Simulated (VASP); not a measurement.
Input of a VASP 6.6.1 run:

File INCAR:

```
ALGO = Fast
EDIFF = 1E-6
ENCUT = 520
GGA = PE
ISIF = 2
ISMEAR = 0
ISPIN = 2
LASPH = T
LCHARG = F
LDAU = T
LDAUJ = 0 0
LDAUL = 2 -1
LDAUPRINT = 1
LDAUTYPE = 2
LDAUU = 4 0
LMAXMIX = 4
LORBIT = 11
LREAL = F
LWAVE = F
MAGMOM = 1 0 0
NELM = 120
PREC = Accurate
SIGMA = 0.05
```

The input KPOINTS:

```
k-points
0
Gamma
  6 6 6
```

Contents of POSCAR:

```
NiCl2
1.0
    0.0000000000      2.9959514200      2.9959514200
    2.9959514200      0.0000000000      2.9959514200
    2.9959514200      2.9959514200      0.0000000000
Ni Cl
1 2
Direct
    0.0000000000      0.0000000000      0.0000000000
    0.2500000000      0.2500000000      0.2500000000
    0.7500000000      0.7500000000      0.7500000000
```

Potentials or basis: VASP PAW PBE potentials, release 64 (Ni, Cl).

The run is started by

```sh
$ cat potpaw_PBE.64/Ni/POTCAR potpaw_PBE.64/Cl/POTCAR > POTCAR
$ mpirun -np 1 vasp_std > vasp.out
```

(1) Estimate the net moment.

(2) Estimate the pressure.

## Answers

(1) 2.00 μB per cell.

(2) 4.0 GPa.

Caveat: a cell with one magnetic atom can't hold antiferromagnetic order, which such compounds often take.

The PBE+U single point behind this (3 atoms in its input) needed 20 s (wall time) on one MPI rank of Intel Xeon 6975P-C (Granite Rapids). The host was shared with other jobs.
